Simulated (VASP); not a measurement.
# YTe3 (Fm-3m) in VASP: a series of runs

The runs below take YTe3 through single point, relaxation of cell and atoms, with PBE.

All numbers are computed with VASP 6.6.1; they aren't measurements. Logs are shortened: lines on timing, memory, paths and dates and some standing lists are left out, and cuts for length are marked.

### Step 1. The cell of the first run

The structure is cubic, space group Fm-3m (No. 225). The conventional cell has a = 7.711 Å, b = 7.711 Å, c = 7.711 Å, α = 90.00°, β = 90.00°, γ = 90.00°. Y (site symmetry m-3m) has 14 Te at 3.34 to 3.86 Å within 4.4 Å. Te (site symmetry m-3m) has 8 Te at 3.34 Å and 6 Y at 3.86 Å within 4.4 Å. Te (site symmetry -43m) has 4 Y at 3.34 Å and 10 Te at 3.34 to 3.86 Å within 4.4 Å.

The cell was generated, and may not be a known phase.

### Step 2. Single point, PBE

INCAR reads:

```
SYSTEM = YTe3
PREC = Accurate ; ENCUT = 520
EDIFF = 1E-7 ; ISMEAR = 0
SIGMA = 0.1 ; LREAL = .False.
LASPH = .True. ; NELM = 100
ALGO = Normal ; ISIF = 2
LWAVE = .False. ; LCHARG = .False.
GGA = PE ; NBANDS = 22
```

KPOINTS reads:

```
Automatic mesh
0
Gamma
  10 10 10
  0 0 0
```

POSCAR reads:

```
YTe3
1.0
    0.0000000000      3.8553729242      3.8553729242
    3.8553729242      0.0000000000      3.8553729242
    3.8553729242      3.8553729242      0.0000000000
Y Te
1 3
Direct
    0.5000000000      0.5000000000      0.5000000000
    0.0000000000      0.0000000000      0.0000000000
    0.2500000000      0.2500000000      0.2500000000
    0.7500000000      0.7500000000      0.7500000000
```

Potentials or basis: VASP PAW PBE potentials, release 64 (Y_sv, Te).

Launch:

```bash
> cat potpaw_PBE.64/Y_sv/POTCAR potpaw_PBE.64/Te/POTCAR > POTCAR
> mpirun -np 1 vasp_std > vasp.out
```

OUTCAR:

```text
SYSTEM = YTe3
   PREC = Accurate
   ENCUT = 520
   EDIFF = 1E-7
   ISMEAR = 0
   LREAL = .False.
   LASPH = .True.
   NELM = 100
   ISIF = 2
   GGA = PE

 ion  position               nearest neighbor table
   1  0.500  0.500  0.500-   3 3.34   3 3.34   3 3.34   4 3.34   4 3.34   4 3.34   4 3.34   3 3.34
                             2 3.86   2 3.86   2 3.86   2 3.86   2 3.86   2 3.86
   2  0.000  0.000  0.000-   4 3.34   4 3.34   4 3.34   3 3.34   3 3.34   3 3.34   4 3.34   3 3.34
                             1 3.86   1 3.86   1 3.86   1 3.86   1 3.86   1 3.86
   3  0.250  0.250  0.250-   2 3.34   2 3.34   2 3.34   1 3.34   1 3.34   1 3.34   2 3.34   1 3.34

   4  0.750  0.750  0.750-   1 3.34   1 3.34   1 3.34   2 3.34   2 3.34   2 3.34   2 3.34   1 3.34

  LATTYP: Found a face centered cubic cell.
 ALAT       =     7.7107458484

  Lattice vectors:

 A1 = (   0.0000000000,   3.8553729242,   3.8553729242)
 A2 = (   3.8553729242,   0.0000000000,   3.8553729242)
 A3 = (   3.8553729242,   3.8553729242,   0.0000000000)

Analysis of symmetry for initial positions (statically):
=====================================================================
 Subroutine PRICEL returns:
 Original cell was already a primitive cell.

 Routine SETGRP: Setting up the symmetry group for a
 face centered cubic supercell.

 Subroutine GETGRP returns: Found 48 space group operations
 (whereof 48 operations were pure point group operations)
 out of a pool of 48 trial point group operations.

The static configuration has the point symmetry O_h .

Analysis of symmetry for dynamics (positions and initial velocities):
=====================================================================
 Subroutine PRICEL returns:
 Original cell was already a primitive cell.

 Routine SETGRP: Setting up the symmetry group for a
 face centered cubic supercell.

 Subroutine GETGRP returns: Found 48 space group operations
 (whereof 48 operations were pure point group operations)
 out of a pool of 48 trial point group operations.

The dynamic configuration has the point symmetry O_h .

 Subroutine INISYM returns: Found 48 space group operations
 (whereof 48 operations are pure point group operations),
 and found     1 'primitive' translations

----------------------------------------------------------------------------------------

                                     Primitive cell

  volume of cell :     114.6118

  direct lattice vectors                    reciprocal lattice vectors
     0.000000000  3.855372924  3.855372924    -0.129689140  0.129689140  0.129689140
     3.855372924  0.000000000  3.855372924     0.129689140 -0.129689140  0.129689140
     3.855372924  3.855372924  0.000000000     0.129689140  0.129689140 -0.129689140

  length of vectors
     5.452320677  5.452320677  5.452320677     0.224628180  0.224628180  0.224628180

  position of ions in fractional coordinates (direct lattice)
     0.500000000  0.500000000  0.500000000
     0.000000000  0.000000000  0.000000000
     0.250000000  0.250000000  0.250000000
     0.750000000  0.750000000  0.750000000

  ion indices of the primitive-cell ions
   primitive index   ion index
                 1           1
                 2           2
                 3           3
                 4           4

----------------------------------------------------------------------------------------

 KPOINTS: Automatic mesh

Automatic generation of k-mesh.
 Grid dimensions read from file:
 generate k-points for:   10   10   10

 Generating k-lattice:

  Cartesian coordinates                     Fractional coordinates (reciprocal lattice)
    -0.012968914  0.012968914  0.012968914     0.100000000  0.000000000  0.000000000
     0.012968914 -0.012968914  0.012968914     0.000000000  0.100000000  0.000000000
     0.012968914  0.012968914 -0.012968914     0.000000000  0.000000000  0.100000000

  Length of vectors
     0.022462818  0.022462818  0.022462818

  Shift w.r.t. Gamma in fractional coordinates (k-lattice)
     0.000000000  0.000000000  0.000000000

 Subroutine IBZKPT returns following result:
 ===========================================

 Found     47 irreducible k-points:

 Following reciprocal coordinates:
            Coordinates               Weight
  0.000000  0.000000  0.000000      1.000000
  0.100000  0.000000  0.000000      8.000000
  0.200000  0.000000  0.000000      8.000000
  0.300000  0.000000  0.000000      8.000000
  0.400000  0.000000  0.000000      8.000000
  0.500000  0.000000  0.000000      4.000000
[... 16 lines left out ...]
  0.300000  0.300000  0.000000      6.000000
  0.400000  0.300000  0.000000     24.000000
 [... further k-points ...]
   k-points           NKPTS =     47   k-points in BZ     NKDIM =     47   number of bands    NBANDS=     22
   number of dos      NEDOS =    301   number of ions     NIONS =      4
   total plane-waves  NPLWV =  74088
   dimension x,y,z NGX =    42 NGY =   42 NGZ =   42
   dimension x,y,z NGXF=    84 NGYF=   84 NGZF=   84
   ions per type =               1   3
   NGX,Y,Z   is equivalent  to a cutoff of  12.81, 12.81, 12.81 a.u.
   NGXF,Y,Z  is equivalent  to a cutoff of  25.61, 25.61, 25.61 a.u.
 SYSTEM =  YTe3
   PREC   = accura    normal or accurate (medium, high low for compatibility)
   ISTART =      0    job   : 0-new  1-cont  2-samecut
   ICHARG =      2    charge: 1-file 2-atom 10-const
   ISPIN  =      1    spin polarized calculation?
   LNONCOLLINEAR =      F non collinear calculations
   LSORBIT =      F    spin-orbit coupling
   LASPH  =      T    aspherical Exc in radial PAW
   ENCUT  =  520.0 eV  38.22 Ry    6.18 a.u.  10.14 10.14 10.14*2*pi/ulx,y,z
   NELM   =    100;   NELMIN=  2; NELMDL= -5     # of ELM steps
   EDIFF  = 0.1E-06   stopping-criterion for ELM
   LREAL  =      F    real-space projection
   EDIFFG = 0.1E-05   stopping-criterion for IOM
   NSW    =      0    number of steps for IOM
   IBRION =     -1    ionic relax: 0-MD 1-quasi-New 2-CG
   NFREE  =      0    steps in history (QN), initial steepest desc. (CG)
   ISIF   =      2    stress and relaxation
   ISYM   =      2    0-nonsym 1-usesym 2-fastsym
   POTIM  = 0.5000    time-step for ionic-motion
   TEBEG  =    0.0;   TEEND  =   0.0 temperature during run
   PSTRESS=    0.0 pullay stress
   NELECT =      29.0000    total number of electrons
   NUPDOWN=      -1.0000    fix difference up-down
   EMIN   =  10.00;   EMAX   =-10.00  energy-range for DOS
   EFERMI =   0.00;   METHOD = LEGACY
   ISMEAR =     0;   SIGMA  =   0.10  broadening in eV -4-tet -1-fermi 0-gaus
   EFERMI_NEDOS =   21; number of points for ismear=-14 and -15
   IALGO  =     38    algorithm
   IMIX   =      4    mixing-type and parameters
     AMIX     =   0.40;   BMIX     =  1.00
     AMIX_MAG =   1.60;   BMIX_MAG =  1.00
  volume/ion in A,a.u.               =      28.65       193.36
  Fermi-wavevector in a.u.,A,eV,Ry     =   1.035455  1.956726 14.587710  1.072166
  Thomas-Fermi vector in A             =   2.169799
   LORBIT       =      0    0 simple, 1 ext, 2 COOP (PROOUT), +10 PAW based schemes
   GGA     = PE    functional components
   LHFCALC =     F    Hartree Fock is set to
   AEXX    =    0.0000 exact exchange contribution
   IVDW    =     0    specifies the selected vdW correction
   LEPSILON=     F    determine dielectric tensor
   LRPA    =     F    only Hartree local field effects (RPA)
 non-spin polarized calculation
 Gauss-broadening in eV      SIGMA  =   0.10
  energy-cutoff  :      520.00
  volume of cell :      114.61
 maximum number of plane-waves:      3119
 NGX is ok and might be reduce to    42
   NGX = 21   NGY = 21   NGZ = 21

 number of electron      29.0000000 magnetization

 Free energy of the ion-electron system (eV)
  ---------------------------------------------------
  ext. energy  EPLUGINS =         0.00000000
  ---------------------------------------------------
  free energy    TOTEN  =       -17.50073229 eV

  energy without entropy =      -17.47634538  energy(sigma->0) =      -17.48853883

 E-fermi :   6.7270     XC(G=0):  -9.9928

 val. band max:        6.7149135131   @ k =   0.5000   0.4000   0.0000
 cond. band min:       6.7291840943   @ k =   0.1000   0.1000   0.0000
 fundamental gap:      0.0142705812
 Fermi energy:         6.7270042446

 k-point     1 :       0.0000    0.0000    0.0000
  band No.  band energies     occupation
      1     -36.4788      2.00000
      2     -16.4208      2.00000
      3     -16.4208      2.00000
      4     -16.4208      2.00000
      5      -6.2876      2.00000
      6      -3.1051      2.00000
[... 14 lines left out ...]
     21      10.9202      0.00000
     22      10.9202      0.00000

 k-point     2 :       0.1000    0.0000    0.0000
  band No.  band energies     occupation
      1     -36.4787      2.00000
      2     -16.4221      2.00000
      3     -16.4210      2.00000
      4     -16.4210      2.00000
      5      -6.2255      2.00000
      6      -3.1682      2.00000
[... 14 lines left out ...]
     21      10.9126      0.00000
     22      11.1621      0.00000

 k-point     3 :       0.2000    0.0000    0.0000
  band No.  band energies     occupation
      1     -36.4787      2.00000
      2     -16.4254      2.00000
      3     -16.4214      2.00000
      4     -16.4214      2.00000
      5      -6.0442      2.00000
      6      -3.3568      2.00000
[... 14 lines left out ...]
     21      10.9151      0.00000
     22      11.6896      0.00000
[... 476 lines left out ...]
 k-point    23 :       0.3000    0.3000    0.0000
  band No.  band energies     occupation
      1     -36.4786      2.00000
      2     -16.4297      2.00000
      3     -16.4234      2.00000
      4     -16.4234      2.00000
      5      -5.5795      2.00000
      6      -3.5876      2.00000
[... 14 lines left out ...]
     21      11.0269      0.00000
     22      11.2532      0.00000

 k-point    24 :       0.4000    0.3000    0.0000
  band No.  band energies     occupation
      1     -36.4785      2.00000
      2     -16.4315      2.00000
      3     -16.4243      2.00000
      4     -16.4238      2.00000
      5      -5.3156      2.00000
      6      -3.7311      2.00000
[... 14 lines left out ...]
     21      10.6738      0.00000
     22      11.4433      0.00000

 [... further k-points ...]

------------------------ aborting loop because EDIFF is reached ----------------------------------------

  FORCE on cell =-STRESS in cart. coord.  units (eV):
  Direction    XX          YY          ZZ          XY          YZ          ZX
  --------------------------------------------------------------------------------------
  -------------------------------------------------------------------------------------
  Total       -0.0192569     -0.0192569     -0.0192569      0.0000000     -0.0000000      0.0000000
  in kB       -0.2691960     -0.2691960     -0.2691960      0.0000000     -0.0000000      0.0000000
  external PRESSURE =      -0.2691960 kB  Pullay stress =       0.0000000 kB

 VOLUME and BASIS-vectors are now :
 -----------------------------------------------------------------------------
  energy-cutoff  :      520.00
  volume of cell :      114.61
      direct lattice vectors                 reciprocal lattice vectors
     0.000000000  3.855372924  3.855372924    -0.129689140  0.129689140  0.129689140
     3.855372924  0.000000000  3.855372924     0.129689140 -0.129689140  0.129689140
     3.855372924  3.855372924  0.000000000     0.129689140  0.129689140 -0.129689140

 POSITION                                       TOTAL-FORCE (eV/Angst)
 -----------------------------------------------------------------------------------
      3.85537      3.85537      3.85537         0.000000     -0.000000      0.000000
      0.00000      0.00000      0.00000         0.000000     -0.000000      0.000000
      1.92769      1.92769      1.92769        -0.000000      0.000000     -0.000000
      5.78306      5.78306      5.78306         0.000000     -0.000000     -0.000000
 -----------------------------------------------------------------------------------
    total drift:                               -0.000000     -0.000000      0.000000

  FREE ENERGIE OF THE ION-ELECTRON SYSTEM (eV)
  ---------------------------------------------------
  free  energy   TOTEN  =       -17.5007322905 eV

  energy  without entropy=      -17.4763453772  energy(sigma->0) =      -17.48853883
```

Wall time 98 s (1 thread of Intel Xeon 6975P-C (Granite Rapids), shared host); peak memory 0.34 GiB.

Results:

| Quantity | Value |
| --- | --- |
| Free energy | -17.5007 eV |
| Pressure | 0.0 GPa |
| Band gap on the k mesh | zero (an odd number of electrons rules out a gap without spin polarisation) |

Caveat: spin-orbit coupling is left out, which moves the levels of the heavy elements; an odd number of electrons without spin polarisation forces a metal; a magnetic or distorted state may lie lower.

[end of part 1 of 2]

The gap in the log of VASP goes by the Fermi energy; the results here count the filled bands.